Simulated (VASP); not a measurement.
VASP runs on InSb (space group F-43m) share one base input (PBE GGA, plane waves, VASP's PBE PAW potentials (set 64)) and change the settings named in each case.

KPOINTS:
```
Automatic
0
G
9 9 9
0 0 0
```

### POSCAR
```
InSb
1.0
  0.0000000000   3.3467910000   3.3467910000
  3.3467910000   0.0000000000   3.3467910000
  3.3467910000   3.3467910000   0.0000000000
In Sb
1 1
Direct
  0.0000000000   0.0000000000   0.0000000000
  0.2500000000   0.2500000000   0.2500000000
```

**INCAR**
```
! general
SYSTEM  = InSb
PREC    = Accurate
ENCUT   = 300   ! plane-wave cut-off (eV)
LREAL   = F   ! projection in real space or not
LASPH   = T

! electronic loop
EDIFF   = 1E-6
NELM    = 100
ALGO    = Normal   ! blocked Davidson
LMAXMIX = 4   ! l cut-off of mixed one-centre charges

! smearing
ISMEAR  = -1   ! Fermi-Dirac
SIGMA   = 0.1

! functional
GGA     = PE

! ions
ISIF    = 2   ! forces and stress, cell fixed

! output
LWAVE   = F
LCHARG  = F
```

POTCAR, in this order: In_d Sb (PBE.64 set). Program: vasp_std.

```csv
change,E(σ→0) (eV/atom),pressure (GPa),−TS (eV)
base run,-3.4721,-1.08,-0.0032
"GGA removed, POTCAR In_d Sb (LDA.64 set)",-4.0545,-4.07,-0.0045
"GGA_COMPAT = .FALSE., LNONCOLLINEAR = .TRUE., LSORBIT = .TRUE., MAGMOM = 0.0 0.0 0.0 0.0 0.0 0.0, program vasp_ncl",-3.5236,-1.03,-0.0040
KPOINTS 3×3×3 Γ-centred mesh,-3.2673,0.24,-0.0189
```
 Energies of different potentials or functionals have different zeros.  Unless said otherwise, spin-orbit coupling is left out, though it shifts the bands of the heavy elements here. At 300 eV the pressure can carry a Pulay error.

Left out are runs that ran out of time, are held back, or changed the cell or the kind of run, fixed moments of cells without a moment, rows past the twelfth, gaps on odd meshes, pressures of charged cells and columns that move by less than the noise.

The structure comes from a computed database's InSb entry; how it stands against other phases isn't given here. The cell was not relaxed at this level, its lattice was scaled by up to 2.5 %.
